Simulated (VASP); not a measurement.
```xyz
3
Lattice="1.7387 -3.0115 0.0000 1.7387 3.0115 0.0000 0.0000 0.0000 5.8974" Properties=species:S:1:pos:R:3 pbc="T T T"
Ti     0.0000     0.0000     0.0000
Se     1.7387     1.0038     1.5448
Se     1.7387    -1.0038     4.3526
```

All values below come from PBEsol GGA, VASP's PBE PAW potentials (set 64) (plane waves; VASP). Numerical set-up: 480 eV cut-off, 14×14×8 Γ-centred mesh, first-order Methfessel-Paxton smearing of 0.10 eV, potentials Ti_sv Se.

Without a dispersion term in the relaxation, distances and binding between the weakly bound layers, chains or molecules are unreliable, and so is what depends on them.

Each row applies one change to this cell, which was relaxed at other settings and keeps the small stress of the first row; at a fixed cut-off the stress holds a Pulay part, so it need not integrate to ΔE exactly. Stress is in GPa, positive when the cell is compressed.

| change | ΔE (meV/atom) | σxx | σyy | σzz | largest shear component, with its sign (GPa) |
|---|---|---|---|---|---|
| none | 0.0 | 0.02 | 0.02 | 0.42 | 0.00 |
| uniaxial strain of +1.5 % along z with the ions relaxed | -0.1 | -0.24 | -0.24 | -0.29 | 0.00 |
| uniaxial strain of -1.5 % along z with the ions relaxed | 1.6 | 0.23 | 0.23 | 1.24 | 0.00 |
| uniaxial strain of +2.0 % along z with the ions relaxed | 0.1 | -0.30 | -0.30 | -0.45 | 0.00 |
| uniaxial strain of -2.0 % along z with the ions relaxed | 2.5 | 0.35 | 0.35 | 1.61 | 0.00 |
| uniaxial strain of +2.5 % along z with the ions relaxed | 0.4 | -0.34 | -0.34 | -0.55 | 0.00 |
| uniaxial strain of -2.5 % along z with the ions relaxed | 3.7 | 0.45 | 0.45 | 2.00 | 0.00 |
| uniaxial strain of +3.0 % along z with the ions relaxed | 0.7 | -0.42 | -0.42 | -0.71 | 0.00 |
| uniaxial strain of -3.0 % along z with the ions relaxed | 5.2 | 0.57 | 0.57 | 2.42 | 0.00 |

Failed runs are left out, and for metals the shear rows, which the mesh's noise covers.

The compound is TiSe2 in the 1T layered structure.
